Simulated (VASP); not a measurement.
Consider the following.

```
CELL_PARAMETERS angstrom
     -3.38759     3.38759     3.38759
      3.38759    -3.38759     3.38759
      3.38759     3.38759    -3.38759
ATOMIC_POSITIONS crystal
  Zr 0.88148 0.13235 0.73552
  Zr 0.60160 0.38647 0.25143
  Zr 0.76247 0.87560 0.12731
  Zr 0.25449 0.61304 0.35865
  Zr 0.12190 0.75907 0.86516
  Zr 0.37723 0.23057 0.63003
  N  0.62030 0.62532 0.62767
  N  0.39951 0.51605 0.02514
  N  0.50273 0.99410 0.87613
  N  0.98251 0.35783 0.51203
  N  0.86334 0.49586 0.99388
  N  0.11127 0.12022 0.13139
  N  0.02469 0.88127 0.48809
  N  0.49649 0.01225 0.37757
```

All values below come from PBE GGA, VASP's PBE PAW potentials (set 64) (plane waves; VASP). Settings: LREAL = Auto, 400 eV cut-off, 4×4×4 Γ-centred mesh, Gaussian smearing of 0.010 eV, potentials Zr_sv N.

At this cut-off the stress carries a Pulay error, which pulls relaxed volumes low.

### Question
Give the stress tensor in GPa (positive for a compressed cell).

### Answer

```
 4.37  -1.60  -0.82
-1.60   5.83   3.06
-0.82   3.06   3.71
```
The pressure is its mean diagonal, 4.64 GPa.

The structure comes from a computed database's Zr3N4 entry; how it stands against other phases isn't given here. The cell was not relaxed at this level.
